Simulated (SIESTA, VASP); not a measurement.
An input for SIESTA (GGA PBEsol, numerical atomic orbitals DZP, PseudoDojo PBEsol standard norm-conserving potentials (rewritten from UPF to PSML)):

```
# files in the folder: Sr.psml Sb.psml (PseudoDojo PBEsol standard)
SystemName  Sr2Sb
SystemLabel Sr2Sb

NumberOfAtoms                6
NumberOfSpecies              2
%block ChemicalSpeciesLabel
  1 38 Sr
  2 51 Sb
%endblock ChemicalSpeciesLabel
LatticeConstant              1.0 Ang
%block LatticeVectors
    -2.529630000    2.529630000    8.925476000
     2.529630000   -2.529630000    8.925476000
     2.529630000    2.529630000   -8.925476000
%endblock LatticeVectors
AtomicCoordinatesFormat      Ang
%block AtomicCoordinatesAndAtomicSpecies
     2.529630000    0.000000000    0.000000000  1
     0.000000000    2.529630000    0.000000000  1
    -0.000000000    0.000000000    5.746399958  1
    -0.000000000    0.000000000   12.104552042  1
     0.000000000   -0.000000000    2.403987706  2
    -0.000000000    0.000000000   15.446964294  2
%endblock AtomicCoordinatesAndAtomicSpecies

XC.functional                GGA
XC.authors                   PBEsol
PAO.BasisSize                DZP
PAO.EnergyShift              0.01 Ry
MeshCutoff                   300 Ry
%block kgrid.MonkhorstPack
    1   0   0  0.0
    0   1   0  0.0
    0   0   1  0.0
%endblock kgrid.MonkhorstPack
OccupationFunction           FD
ElectronicTemperature        100.0 meV

MaxSCFIterations             150
SCF.Mixer.Method             Broyden
SCF.Mixer.Weight             0.1
SCF.Mixer.History            6
SCF.DM.Tolerance             1.0E-05
Diag.ParallelOverK           true
WriteForces                  true
Charge.Mulliken              end
```

Translate it to VASP.

One set of files that does it:

### KPOINTS
```
Automatic mesh
0
Gamma
1 1 1
0 0 0
```

INCAR:
```
LASPH = .TRUE.
SYSTEM = Sr2Sb
LCHARG = .FALSE.
LWAVE = .FALSE.
LREAL = .FALSE.
GGA = PS
NELM = 100   ! most electronic steps
EDIFF = 1E-6   ! SCF stop (eV)
ENCUT = 300   ! plane-wave cut-off (eV)
ISMEAR = -1   ! Fermi-Dirac
LMAXMIX = 4
PREC = Accurate
ALGO = Normal
ISIF = 2
SIGMA = 0.1
```

**POSCAR**
```
Sr2Sb
1
   -2.5296300000     2.5296300000     8.9254760000
    2.5296300000    -2.5296300000     8.9254760000
    2.5296300000     2.5296300000    -8.9254760000
Sr Sb
4 2
Direct
  0.0000000000   0.5000000000   0.5000000000
  0.5000000000   0.0000000000   0.5000000000
  0.3219100000   0.3219100000   0.0000000000
  0.6780900000   0.6780900000   0.0000000000
  0.1346700000   0.1346700000   0.0000000000
  0.8653300000   0.8653300000   0.0000000000
```

POTCAR, in this order: Sr_sv Sb (PBE.64 set). Program: vasp_std.

Both are inputs of real runs that ended normally. What can't carry over is the choice of potentials or basis and its cut-off, and each code's defaults.

The structure comes from a computed database's Sr2Sb entry; how it stands against other phases isn't given here. The cell was not relaxed at this level, and it may have been scaled.
